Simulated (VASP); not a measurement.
These are exact exchange on PBE orbitals, VASP's PBE PAW potentials (set 64) (plane waves; VASP 6.6.1) values and carry that method's errors.

Input for VASP

**POSCAR**
```
GaSb
1
    0.0000000000     3.0901360000     3.0901360000
    3.0901360000     0.0000000000     3.0901360000
    3.0901360000     3.0901360000     0.0000000000
Ga Sb
1 1
Direct
  0.0000000000   0.0000000000   0.0000000000
  0.2500000000   0.2500000000   0.2500000000
```

**INCAR**
```
SYSTEM = GaSb
PREC = Normal
ENCUT = 500
EDIFF = 1E-8
NELM = 1
ALGO = Eigenval
LREAL = .FALSE.
LASPH = .TRUE.
ISMEAR = 0
SIGMA = 0.01
GGA = PE
LWAVE = .FALSE.
LCHARG = .FALSE.
AEXX = 1.0
ALDAC = 0.0
AGGAC = 0.0
LHFCALC = .TRUE.
PRECFOCK = Normal
ISYM = 3
```

KPOINTS:
```
Automatic
0
gamma
  4 4 4
0 0 0
```

POTCAR, in this order: Ga_d_GW Sb_d_GW (PBE.64 set). Program: vasp_std. Read from the step before: WAVECAR.

The run wrote:

File OSZICAR:
```
       N       E                     dE             d eps       ncg     rms          rms(c)
EIG:   1    -0.132035932315E+02   -0.13204E+02    0.00000E+00     0   0.000E+00
   1 F= -.13203593E+02 E0= -.13203473E+02  d E =-.241034E-03
```

### OUTCAR
```
------------------------ aborting loop because EDIFF is reached ----------------------------------------
  volume of cell :       59.02
      direct lattice vectors                 reciprocal lattice vectors
     0.000000000  3.090136000  3.090136000    -0.161805176  0.161805176  0.161805176
     3.090136000  0.000000000  3.090136000     0.161805176 -0.161805176  0.161805176
     3.090136000  3.090136000  0.000000000     0.161805176  0.161805176 -0.161805176
  FREE ENERGIE OF THE ION-ELECTRON SYSTEM (eV)
  ---------------------------------------------------
  free  energy   TOTEN  =       -13.2035932315 eV

  energy  without entropy=      -13.2033521971  energy(sigma->0) =      -13.20347271

  exchange ACFDT corr.  =        -0.02829462  see jH, gK, PRB 81, 115126
```
(Selected blocks of OUTCAR.)

This step gives the energy with exact exchange and no correlation energy. Some states are partly filled in this run, as its nonzero entropy term shows, though real GaSb is a semiconductor.

The compound is GaSb in the zinc blende structure. This cell is one point of a volume scan, at 1.04 of the reference volume. The k-mesh is coarse (spacing up to 0.44 per Å, 2π included), so the numbers may not be converged in it.
